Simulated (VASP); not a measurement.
All values below come from HSE06 screened hybrid, VASP's PBE PAW potentials (set 64) (plane waves; VASP).

VASP ran on this input.

### POSCAR
```
Ga35InN36
1
    4.8683178927    -8.4321738171     0.0000000000
    4.8683178927     8.4321738171     0.0000000000
    0.0000000000     0.0000000000    10.5562839806
Ga N In
35 36 1
Direct
  0.2219169172   0.1106842106   0.2498821741
  0.1101478294   0.2203866825   0.9998764716
  0.2217698951   0.1103363263   0.7499716514
  0.1078660124   0.2190893184   0.5003158032
  0.2185946012   0.4427717790   0.2462504955
  0.1101139589   0.5562808483   0.9997790766
  0.2192895926   0.4427948249   0.7545804322
  0.1076611537   0.5549172217   0.5004621504
  0.2220104872   0.7778987601   0.2500271541
  0.1110088229   0.8886976198   0.9999495314
  0.2219585565   0.7775801936   0.7500017957
  0.1108621276   0.8884864148   0.4998640125
  0.5555831724   0.1111203877   0.2499287329
  0.4436595958   0.2204940546   0.9997712153
  0.5555923287   0.1108773391   0.7501873659
  0.4441761139   0.2189489240   0.5004959782
  0.5570385793   0.4424727806   0.2464070814
  0.4442861988   0.5554289095   0.0005697531
  0.5563566483   0.4427335657   0.7543999184
  0.5573037314   0.7810516658   0.2463540036
  0.4437182694   0.8897733128   0.9999676346
  0.5564839447   0.7798967184   0.7544211249
  0.4445480723   0.8913429537   0.5002976862
  0.8887502624   0.1110710784   0.2498153218
  0.7778000822   0.2222549540   0.0000118227
  0.8885592276   0.1110888676   0.7500292988
  0.7775287587   0.2218981584   0.4996510549
  0.8886401094   0.4444243247   0.2498723021
  0.7791585027   0.5561455515   0.9999540769
  0.8884043240   0.4438974681   0.7501528005
  0.7797586846   0.5547949750   0.5004404010
  0.8892368580   0.7780153261   0.2501553095
  0.7793111120   0.8897435342   0.9997584688
  0.8887459607   0.7774945075   0.7501485820
  0.7800871145   0.8912569161   0.5005223416
  0.2219974359   0.1109573081   0.4382758676
  0.1101783942   0.2203792960   0.1871123391
  0.2218665968   0.1103840979   0.9376036243
  0.1110773784   0.2221162202   0.6884289725
  0.2037936825   0.4351193016   0.4320389533
  0.1100422452   0.5566171557   0.1871034989
  0.2206245264   0.4435644160   0.9416447861
  0.1109170374   0.5551067341   0.6885606936
  0.2221500754   0.7772103218   0.4383737340
  0.1110541236   0.8887945239   0.1880976971
  0.2219683134   0.7780066366   0.9376322131
  0.1107395618   0.8883763758   0.6877722954
  0.5556529377   0.1109063169   0.4377835343
  0.4432936974   0.2202073912   0.1870620321
  0.5560115397   0.1113005468   0.9377749778
  0.4442374693   0.2219751597   0.6885416175
  0.5637042401   0.4350381150   0.4321939409
  0.4442179712   0.5553205348   0.1900598368
  0.5560660310   0.4436143578   0.9415138920
  0.4439506751   0.5550702387   0.7048497000
  0.5639974948   0.7946380816   0.4322220520
  0.4434596307   0.8896217216   0.1872244829
  0.5561277063   0.7790642636   0.9415495608
  0.4443686206   0.8884212534   0.6884410159
  0.8883118396   0.1108293526   0.4377125439
  0.7777775440   0.2222783856   0.1880507411
  0.8885512712   0.1112960937   0.9376149039
  0.7775159108   0.2219865809   0.6877653742
  0.8881319907   0.4437095675   0.4377350423
  0.7794150880   0.5566623402   0.1872581838
  0.8884782563   0.4439670686   0.9377543891
  0.7770508665   0.5550553752   0.6885156136
  0.8882569115   0.7772097397   0.4384938455
  0.7795538542   0.8896635413   0.1870505757
  0.8892800027   0.7778770435   0.9377345391
  0.7772170693   0.8884337254   0.6886052001
  0.4436644037   0.5548813431   0.5005287060
```

### KPOINTS
```
K-points
0
Gamma
1 1 1
0 0 0
```

**INCAR**
```
SYSTEM  =  Ga35InN36
PREC  =  Normal; ENCUT  =  400; LREAL  =  Auto
LASPH  =  .True.; ISYM  =  0; NELECT  =  286.0
EDIFF  =  1E-5; NELM  =  50; NELMIN  =  4
ALGO  =  Normal; LMAXMIX  =  4
ISMEAR  =  0; SIGMA  =  0.05
GGA  =  PE; LHFCALC  =  .True.; AEXX  =  0.25
HFSCREEN  =  0.2; PRECFOCK  =  Fast
ISIF  =  0
LWAVE  =  .False.; LCHARG  =  .False.
```

POTCAR, in this order: Ga N In (PBE.64 set). Program: vasp_gam. Read from the step before: WAVECAR.

Q: What will the output report for the largest plane-wave count and FFT grid (NGX, NGY, NGZ)?

A: 
largest plane-wave count: 7908
FFT grid (NGX, NGY, NGZ): 48 × 48 × 54

The cell is a supercell with a defect, built from GaN (wurtzite): In_Ga, charge +2. The cell's shape comes from a PBE relaxation. The run is not spin-polarised, so no state with unpaired spins was tried. Its self-consistency was not reached within the 50 steps allowed, which leaves the plane-wave count and grid unchanged.
